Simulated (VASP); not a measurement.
Calculation: LDA (Ceperley-Alder, Perdew-Zunger) with spin-orbit coupling, VASP's LDA PAW potentials (set 64) (plane waves; VASP).

A VASP calculation is set up with these files.

File POSCAR:
```
Rb2Te
1
    0.0000000000     4.2811050000     4.2811050000
    4.2811050000     0.0000000000     4.2811050000
    4.2811050000     4.2811050000     0.0000000000
Rb Te
2 1
Direct
  0.2500000000   0.2500000000   0.2500000000
  0.7500000000   0.7500000000   0.7500000000
  0.0000000000   0.0000000000   0.0000000000
```

**KPOINTS**
```
Regular mesh
0
Gamma
 6 6 6
0 0 0
```

### INCAR
```
SYSTEM  =  Rb2Te
PREC  =  Accurate; ENCUT  =  300; LREAL  =  .FALSE.
LASPH  =  .TRUE.
EDIFF  =  1E-6; NELM  =  100; ALGO  =  Normal
LMAXMIX  =  4
ISMEAR  =  -1; SIGMA  =  0.02
GGA_COMPAT  =  .FALSE.
MAGMOM  =  9*0.0; LSORBIT  =  .TRUE.; LNONCOLLINEAR  =  .TRUE.
ISIF  =  2
LWAVE  =  .FALSE.; LCHARG  =  .FALSE.; LORBIT  =  11
```

POTCAR, in this order: Rb_sv Te (LDA.64 set). Program: vasp_ncl.

The resulting files:

### OSZICAR
```
       N       E                     dE             d eps       ncg     rms          rms(c)
DAV:   1     0.125173771178E+03    0.12517E+03   -0.71212E+03  1024   0.785E+02
DAV:   2     0.274754109278E+01   -0.12243E+03   -0.11797E+03  1272   0.202E+02
DAV:   3    -0.953001690237E+01   -0.12278E+02   -0.12240E+02  1504   0.609E+01
DAV:   4    -0.991235106321E+01   -0.38233E+00   -0.38159E+00  1504   0.115E+01
DAV:   5    -0.992553815621E+01   -0.13187E-01   -0.13187E-01  1352   0.175E+00    0.513E+00
DAV:   6    -0.919322152889E+01    0.73232E+00   -0.10075E+00  1176   0.504E+00    0.353E+00
DAV:   7    -0.907137596753E+01    0.12185E+00   -0.69795E-01  1160   0.324E+00    0.259E+00
DAV:   8    -0.907532050927E+01   -0.39445E-02   -0.10491E-01  1392   0.123E+00    0.117E+00
DAV:   9    -0.907412187025E+01    0.11986E-02   -0.32112E-02  1104   0.804E-01    0.268E-01
DAV:  10    -0.907319618836E+01    0.92568E-03   -0.60671E-03  1296   0.335E-01    0.208E-01
DAV:  11    -0.907368447007E+01   -0.48828E-03   -0.52361E-04  1216   0.911E-02    0.110E-01
DAV:  12    -0.907418867243E+01   -0.50420E-03   -0.25424E-04  1056   0.661E-02    0.329E-02
DAV:  13    -0.907420769435E+01   -0.19022E-04   -0.18787E-05  1208   0.136E-02    0.253E-02
DAV:  14    -0.907422583898E+01   -0.18145E-04   -0.13795E-05  1072   0.179E-02    0.822E-03
DAV:  15    -0.907422659534E+01   -0.75636E-06   -0.22060E-06   920   0.606E-03
   1 F= -.90742266E+01 E0= -.90742266E+01  d E =-.532318E-12  mag=    -0.0000    -0.0000    -0.0000
```

OUTCAR:
```
------------------------ aborting loop because EDIFF is reached ----------------------------------------
  FORCE on cell =-STRESS in cart. coord.  units (eV):
  Direction    XX          YY          ZZ          XY          YZ          ZX
  --------------------------------------------------------------------------------------
  Total       -1.2378258     -1.2378258     -1.2378258     -0.0000000     -0.0000000      0.0000000
  in kB      -12.6378293    -12.6378293    -12.6378293     -0.0000000     -0.0000000      0.0000000
  external PRESSURE =     -12.6378293 kB  Pullay stress =       0.0000000 kB
  volume of cell :      156.93
      direct lattice vectors                 reciprocal lattice vectors
     0.000000000  4.281105000  4.281105000    -0.116792277  0.116792277  0.116792277
     4.281105000  0.000000000  4.281105000     0.116792277 -0.116792277  0.116792277
     4.281105000  4.281105000  0.000000000     0.116792277  0.116792277 -0.116792277
  FREE ENERGIE OF THE ION-ELECTRON SYSTEM (eV)
  ---------------------------------------------------
  free  energy   TOTEN  =        -9.0742265953 eV

  energy  without entropy=       -9.0742265953  energy(sigma->0) =       -9.07422660

 total charge

# of ion       s       p       d       tot
------------------------------------------
    1        1.947   5.330   0.026   7.304
    2        1.947   5.330   0.026   7.304
    3        1.348   2.076   0.001   3.424
--------------------------------------------------
tot          5.242  12.736   0.054  18.032

 magnetization (x)

# of ion       s       p       d       tot
------------------------------------------
    1        0.000   0.000   0.000   0.000
    2        0.000   0.000  -0.000   0.000
    3       -0.000   0.000   0.000  -0.000
--------------------------------------------------
tot          0.000   0.000   0.000   0.000

 magnetization (y)

# of ion       s       p       d       tot
------------------------------------------
    1        0.000   0.000   0.000   0.000
    2        0.000   0.000  -0.000   0.000
    3       -0.000   0.000   0.000  -0.000
--------------------------------------------------
tot          0.000   0.000  -0.000   0.000

 magnetization (z)

# of ion       s       p       d       tot
------------------------------------------
    1       -0.000   0.000   0.000  -0.000
    2       -0.000   0.000   0.000  -0.000
    3        0.000   0.000   0.000   0.000
--------------------------------------------------
tot         -0.000   0.000   0.000  -0.000

 Ion:    1  E_soc:     -0.0577364

 Ion:    2  E_soc:     -0.0577364

 Ion:    3  E_soc:     -0.2028554
```
(Selected blocks of OUTCAR.)

At this cut-off the stress carries a Pulay error, which pulls relaxed volumes low.

The structure comes from a computed database's Rb2Te entry (Fm-3m); how it stands against other phases isn't given here. The cell was not relaxed at this level. The run is one of a series of settings (GGA_COMPAT = .FALSE., LNONCOLLINEAR = .TRUE., LSORBIT = .TRUE., MAGMOM = 0.0 0.0 0.0 0.0 0.0 0.0 0.0 0.0 0.0, program vasp_ncl against the base run), some of them coarse on purpose.
